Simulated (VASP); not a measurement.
Calculation: PBE GGA, VASP's PBE PAW potentials (set 64) (plane waves; VASP 6.6.1).

Input for VASP

**KPOINTS**
```
Automatic mesh
0
Gamma
12 8 1
0 0 0
```

File POSCAR:
```
Be(100) slab
24.6639810
  0.0919088475   0.0000000000   0.0000000000
  0.0000000000   0.1442472955   0.0000000000
  0.0000000000   0.0000000000   1.0000000077
Be
10
direct
  0.5000000000   0.5000000000   0.3518372470
  0.0000000000   0.0000000000   0.3316253943
  0.0000000000   0.5000000000   0.4314415048
  0.5000000000   0.0000000000   0.4084781669
  0.5000000000   0.5000000000   0.5115097611
  0.0000000000   0.0000000000   0.4884902389
  0.0000000000   0.5000000000   0.5915218331
  0.5000000000   0.0000000000   0.5685584952
  0.5000000000   0.5000000000   0.6683746057
  0.0000000000   0.0000000000   0.6481627530
```

### INCAR
```
! general
SYSTEM=Be(100) slab
PREC  =Normal
ENCUT =400
LREAL =F
LASPH =T

! electronic loop
EDIFF =1E-6
NELM  =100
NELMIN=4
ALGO  =Normal

! smearing
ISMEAR=1
SIGMA =0.1

! functional
GGA   =PE

! output
LWAVE =F
LCHARG=F
LORBIT=11
LVHAR =T

! other
LDIPOL=T
IDIPOL=3
DIPOL =0.5 0.5 0.5
```

POTCAR, in this order: Be (PBE.64 set). Program: vasp_std. Read from the step before: WAVECAR.

The resulting files:

**OSZICAR**
```
       N       E                     dE             d eps       ncg     rms          rms(c)
DAV:   1     0.542040169309E+02    0.54204E+02   -0.63542E+03  1120   0.766E+02
DAV:   2    -0.341606580103E+02   -0.88365E+02   -0.84268E+02  1592   0.165E+02
DAV:   3    -0.375810206447E+02   -0.34204E+01   -0.33808E+01  1528   0.345E+01
DAV:   4    -0.376604128518E+02   -0.79392E-01   -0.79338E-01  1792   0.561E+00
DAV:   5    -0.376624647974E+02   -0.20519E-02   -0.20519E-02  1752   0.687E-01    0.383E+00
DAV:   6    -0.361977817491E+02    0.14647E+01   -0.32386E+00  1392   0.745E+00    0.207E+00
DAV:   7    -0.359172460094E+02    0.28054E+00   -0.50438E-01  1488   0.477E+00    0.109E+00
DAV:   8    -0.358003525642E+02    0.11689E+00   -0.23506E-01  1488   0.220E+00    0.384E-01
DAV:   9    -0.357853650165E+02    0.14988E-01   -0.19670E-02  1552   0.794E-01    0.168E-01
DAV:  10    -0.357801211951E+02    0.52438E-02   -0.62476E-03  1464   0.376E-01    0.849E-02
DAV:  11    -0.357799034906E+02    0.21770E-03   -0.19525E-03  1512   0.186E-01    0.464E-02
DAV:  12    -0.357810611364E+02   -0.11576E-02   -0.18744E-03  1304   0.168E-01    0.244E-02
DAV:  13    -0.357818817452E+02   -0.82061E-03   -0.23048E-04  1368   0.866E-02    0.127E-02
DAV:  14    -0.357822083276E+02   -0.32658E-03   -0.95252E-05  1280   0.449E-02    0.641E-03
DAV:  15    -0.357823332694E+02   -0.12494E-03   -0.40766E-05  1392   0.218E-02    0.339E-03
DAV:  16    -0.357824327373E+02   -0.99468E-04   -0.92422E-06  1208   0.114E-02    0.218E-03
DAV:  17    -0.357825536339E+02   -0.12090E-03   -0.20131E-05  1152   0.113E-02    0.131E-03
DAV:  18    -0.357825918127E+02   -0.38179E-04   -0.24939E-06  1216   0.448E-03    0.784E-04
DAV:  19    -0.357826164585E+02   -0.24646E-04   -0.24185E-06  1072   0.402E-03    0.291E-04
DAV:  20    -0.357826206524E+02   -0.41939E-05   -0.23057E-07  1008   0.147E-03    0.120E-04
DAV:  21    -0.357826214372E+02   -0.78472E-06   -0.32217E-08   872   0.650E-04
   1 F= -.35782621E+02 E0= -.35782779E+02  d E =0.472033E-03
```

File OUTCAR:
```
------------------------ aborting loop because EDIFF is reached ----------------------------------------
  FORCE on cell =-STRESS in cart. coord.  units (eV):
  Direction    XX          YY          ZZ          XY          YZ          ZX
  --------------------------------------------------------------------------------------
  Total        0.1817460     -0.7409229     -1.4628794      0.0000000      0.0000000      0.0000000
  in kB        1.4639324     -5.9680032    -11.7832355      0.0000000      0.0000000      0.0000000
  external PRESSURE =      -5.4291021 kB  Pullay stress =       0.0000000 kB
  volume of cell :      198.91
      direct lattice vectors                 reciprocal lattice vectors
     2.266838069  0.000000000  0.000000000     0.441143112  0.000000000  0.000000000
     0.000000000  3.557712555  0.000000000     0.000000000  0.281079481  0.000000000
     0.000000000  0.000000000 24.663981189     0.000000000  0.000000000  0.040544955
 POSITION                                       TOTAL-FORCE (eV/Angst)
 -----------------------------------------------------------------------------------
      1.13342      1.77886      8.67771         0.000000      0.000000      0.057264
      0.00000      0.00000      8.17920         0.000000      0.000000      0.050659
      0.00000      1.77886     10.64107         0.000000      0.000000      0.037910
      1.13342      0.00000     10.07470         0.000000      0.000000      0.102342
      1.13342      1.77886     12.61587         0.000000      0.000000     -0.000817
      0.00000      0.00000     12.04811         0.000000      0.000000      0.000817
      0.00000      1.77886     14.58928         0.000000      0.000000     -0.102342
      1.13342      0.00000     14.02292         0.000000      0.000000     -0.037910
      1.13342      1.77886     16.48478         0.000000      0.000000     -0.050659
      0.00000      0.00000     15.98627         0.000000      0.000000     -0.057264
 -----------------------------------------------------------------------------------
    total drift:                                0.000000      0.000000      0.000000
  FREE ENERGIE OF THE ION-ELECTRON SYSTEM (eV)
  ---------------------------------------------------
  free  energy   TOTEN  =       -35.7826214372 eV

  energy  without entropy=      -35.7830934702  energy(sigma->0) =      -35.78277878

 total charge

# of ion       s       p       d       tot
------------------------------------------
    1        0.417   0.722   0.000   1.139
    2        0.422   0.638   0.000   1.060
    3        0.407   0.762   0.000   1.168
    4        0.421   0.754   0.000   1.175
    5        0.409   0.758   0.000   1.167
    6        0.409   0.758   0.000   1.167
    7        0.421   0.754   0.000   1.175
    8        0.407   0.762   0.000   1.168
    9        0.422   0.638   0.000   1.060
   10        0.417   0.722   0.000   1.139
--------------------------------------------------
tot          4.153   7.266   0.000  11.418
```
(Selected blocks of OUTCAR.)

The run did not end as a converged relaxation.

The cell is a thin slab with vacuum, built from Be (hcp): (100) face.
